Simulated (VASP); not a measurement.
These are LDA (Ceperley-Alder, Perdew-Zunger), VASP's LDA PAW potentials (set 64) (plane waves; VASP) values and carry that method's errors.

VASP input:

### POSCAR
```
Nb3Si
1.0
  5.0179739334   0.0000000000   0.0000000000
  0.0000000000   5.0179739334   0.0000000000
  0.0000000000   0.0000000000   5.0179739334
Nb Si
6 2
Cartesian
  0.0000000000   2.5089869667   3.7634804501
  5.0179739334   2.5089869667   1.2544934834
  3.7634804501   5.0179739334   2.5089869667
  1.2544934834   0.0000000000   2.5089869667
  2.5089869667   3.7634804501   5.0179739334
  2.5089869667   1.2544934834   0.0000000000
  2.5089869667   2.5089869667   2.5089869667
  0.0000000000   0.0000000000   5.0179739334
```

INCAR:
```
ALGO  =  Normal
EDIFF  =  1E-6
EDIFFG  =  -0.02
ENCUT  =  400
IBRION  =  2
ISIF  =  3
ISMEAR  =  1
LASPH  =  .TRUE.
LCHARG  =  .FALSE.
LMAXMIX  =  4
LREAL  =  .FALSE.
LWAVE  =  .FALSE.
NELM  =  100
NSW  =  60
PREC  =  Accurate
SIGMA  =  0.1
SYSTEM  =  Nb3Si
```

KPOINTS:
```
Automatic mesh
0
Gamma
6 6 6
0 0 0
```

POTCAR, in this order: Nb_sv Si (LDA.64 set). Program: vasp_std.

Output of the run:

File OSZICAR:
```
       N       E                     dE             d eps       ncg     rms          rms(c)
DAV:   1     0.973097660918E+03    0.97310E+03   -0.41105E+04  2080   0.146E+03
DAV:   2     0.719598748472E+01   -0.96590E+03   -0.94929E+03  2467   0.665E+02
DAV:   3    -0.784875985770E+02   -0.85684E+02   -0.83973E+02  3464   0.140E+02
DAV:   4    -0.853059571544E+02   -0.68184E+01   -0.67280E+01  3616   0.387E+01
DAV:   5    -0.857116002484E+02   -0.40564E+00   -0.40279E+00  3736   0.105E+01    0.216E+01
DAV:   6    -0.829218904358E+02    0.27897E+01   -0.87099E+00  2864   0.161E+01    0.775E+00
DAV:   7    -0.827193585904E+02    0.20253E+00   -0.17440E+00  3336   0.636E+00    0.281E+00
DAV:   8    -0.827136892958E+02    0.56693E-02   -0.17715E-01  3128   0.194E+00    0.123E+00
DAV:   9    -0.827158451909E+02   -0.21559E-02   -0.33027E-02  3056   0.116E+00    0.480E-01
DAV:  10    -0.827157209023E+02    0.12429E-03   -0.11381E-02  3032   0.685E-01    0.693E-02
DAV:  11    -0.827157315340E+02   -0.10632E-04   -0.77995E-04  3456   0.219E-01    0.366E-02
DAV:  12    -0.827157264921E+02    0.50418E-05   -0.49975E-05  3448   0.430E-02    0.567E-03
DAV:  13    -0.827157269691E+02   -0.47694E-06   -0.53082E-06  2480   0.128E-02
   1 F= -.82715727E+02 E0= -.82713775E+02  d E =-.827157E+02
       N       E                     dE             d eps       ncg     rms          rms(c)
DAV:   1    -0.827869103245E+02   -0.71184E-01   -0.30154E+00  2297   0.151E+01    0.225E+00
DAV:   2    -0.827310985545E+02    0.55812E-01   -0.31940E-01  2952   0.421E+00    0.103E+00
DAV:   3    -0.827106072659E+02    0.20491E-01   -0.96241E-02  3293   0.189E+00    0.455E-01
DAV:   4    -0.827117581259E+02   -0.11509E-02   -0.15909E-02  3064   0.532E-01    0.154E-01
DAV:   5    -0.827122208664E+02   -0.46274E-03   -0.39785E-03  3440   0.329E-01    0.165E-01
DAV:   6    -0.827129205018E+02   -0.69964E-03   -0.21121E-03  3744   0.167E-01    0.329E-02
DAV:   7    -0.827129440757E+02   -0.23574E-04   -0.18618E-04  3528   0.601E-02    0.665E-03
DAV:   8    -0.827129446364E+02   -0.56079E-06   -0.15055E-05  2792   0.162E-02    0.691E-03
DAV:   9    -0.827129439570E+02    0.67944E-06   -0.11132E-06  1592   0.799E-03
   2 F= -.82712944E+02 E0= -.82711207E+02  d E =0.278301E-02
       N       E                     dE             d eps       ncg     rms          rms(c)
DAV:   1    -0.827475649983E+02   -0.34620E-01   -0.12430E+00  2243   0.970E+00    0.148E+00
DAV:   2    -0.827244391067E+02    0.23126E-01   -0.12965E-01  2957   0.272E+00    0.656E-01
DAV:   3    -0.827159451395E+02    0.84940E-02   -0.39054E-02  3269   0.120E+00    0.299E-01
DAV:   4    -0.827164479806E+02   -0.50284E-03   -0.66928E-03  3080   0.339E-01    0.101E-01
DAV:   5    -0.827166312699E+02   -0.18329E-03   -0.15511E-03  3448   0.206E-01    0.106E-01
DAV:   6    -0.827169373876E+02   -0.30612E-03   -0.95107E-04  3712   0.113E-01    0.180E-02
DAV:   7    -0.827169464341E+02   -0.90465E-05   -0.80170E-05  3288   0.409E-02    0.383E-03
DAV:   8    -0.827169466589E+02   -0.22483E-06   -0.60537E-06  2352   0.115E-02
   3 F= -.82716947E+02 E0= -.82715077E+02  d E =-.121969E-02
```

### OUTCAR
```
------------------------ aborting loop because EDIFF is reached ----------------------------------------
  FORCE on cell =-STRESS in cart. coord.  units (eV):
  Direction    XX          YY          ZZ          XY          YZ          ZX
  --------------------------------------------------------------------------------------
  Total       -0.0125069     -0.0125069     -0.0125069      0.0000000      0.0000000      0.0000000
  in kB       -0.1579738     -0.1579738     -0.1579738      0.0000000      0.0000000      0.0000000
  external PRESSURE =      -0.1579738 kB  Pullay stress =       0.0000000 kB
  volume of cell :      126.85
      direct lattice vectors                 reciprocal lattice vectors
     5.024490090 -0.000000000  0.000000000     0.199025171  0.000000000 -0.000000000
    -0.000000000  5.024490090  0.000000000     0.000000000  0.199025171  0.000000000
     0.000000000 -0.000000000  5.024490090    -0.000000000 -0.000000000  0.199025171
  FREE ENERGIE OF THE ION-ELECTRON SYSTEM (eV)
  ---------------------------------------------------
  free  energy   TOTEN  =       -82.7169466589 eV

  energy  without entropy=      -82.7113362951  energy(sigma->0) =      -82.71507654

 reached required accuracy - stopping structural energy minimisation
```
(Selected blocks of OUTCAR.)

CONTCAR:
```
Nb3Si
   1.00000000000000
     5.0244900896557070   -0.0000000000000000    0.0000000000000000
    -0.0000000000000000    5.0244900896557070    0.0000000000000000
     0.0000000000000000   -0.0000000000000000    5.0244900896557070
  Nb              Si
     6     2
Direct
     0.0000000000000000    0.5000000000000000    0.7500000000000000
     0.0000000000000000    0.5000000000000000    0.2500000000000000
     0.7500000000000000    0.0000000000000000    0.5000000000000000
     0.2500000000000000    0.0000000000000000    0.5000000000000000
     0.5000000000000000    0.7500000000000000    0.0000000000000000
     0.5000000000000000    0.2500000000000000    0.0000000000000000
     0.5000000000000000    0.5000000000000000    0.5000000000000000
     0.0000000000000000    0.0000000000000000    0.0000000000000000
```

The structure comes from a computed database's Nb3Si entry (Pm-3n); how it stands against other phases isn't given here. This run relaxes it. Symmetry was kept, so distortions that lower it aren't found. The start is the result of an earlier pass.
